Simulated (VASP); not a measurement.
The cell holds one C (graphite) bilayer, with vacuum along c.

Consider the following.

```xyz
4
Lattice="2.4573 0.0000 0.0000 -1.2287 2.1281 0.0000 0.0000 0.0000 19.9831" Properties=species:S:1:pos:R:3 pbc="T T T"
C      0.0000     0.0000     8.2596
C      1.2287     0.7094     8.2596
C      0.0000     0.0000    11.7235
C      0.0000     1.4188    11.7235
```

All values below come from r2SCAN meta-GGA, VASP's PBE PAW potentials (set 64) (plane waves; VASP). Run with 500 eV cut-off, 24×24×1 Γ-centred mesh, first-order Methfessel-Paxton smearing of 0.10 eV, potentials C.

### Question
Predict its energy to cut it from the bulk, per area, work function, band gap (on the k-mesh).

### Answer

```
Item                                                                        Result
----------------------------------------  ----------------------------------------
energy to cut it from the bulk, per area                                6.2 meV/Å²
work function                                                              4.30 eV
band gap (on the k-mesh)                  none (metal, semimetal or under 0.01 eV)
```

The cell is a sheet with vacuum, built from C (graphite). The energy to cut it from the bulk is a rough value, and was found without a dispersion correction, so it misses part of the binding between the layers.
